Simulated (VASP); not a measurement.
Cr (bcc, non-magnetic) is relaxed at rising pressure, each step from the one before. Symmetry mostly holds the structure type, and other phases were not tried. The k-mesh is the same at every pressure.

Given:

```
Cr
1.0
    2.81274     0.00000     0.00000
    0.00000     2.81274     0.00000
    0.00000     0.00000     2.81274
Cr
2
Cartesian
  0.00000   0.00000   0.00000
  1.40637   1.40637   1.40637
```

Method: PBEsol GGA, VASP's PBE PAW potentials (set 64) (plane waves; VASP 6.6.1). Numerical set-up: 500 eV cut-off, 13×13×13 Γ-centred mesh, first-order Methfessel-Paxton smearing of 0.10 eV, potentials Cr_pv.

```
P (GPa)  V (Å³/atom)  H − H(0) (eV/atom)  space group  gap on the mesh (eV)    k-mesh
-------  -----------  ------------------  -----------  --------------------  --------
0              11.13               0.000        Im-3m                  0.00  13×13×13
5              10.95               0.344        Im-3m                  0.00  13×13×13
10             10.77               0.683        Im-3m                  0.00  13×13×13
20             10.46               1.346        Im-3m                  0.00  13×13×13
30             10.19               1.991        Im-3m                  0.00  13×13×13
45              9.84               2.928        Im-3m                  0.00  13×13×13
```

Pressures at which the relaxation failed are left out.

The runs are not spin-polarised, so the antiferromagnetic order of real Cr is left out.
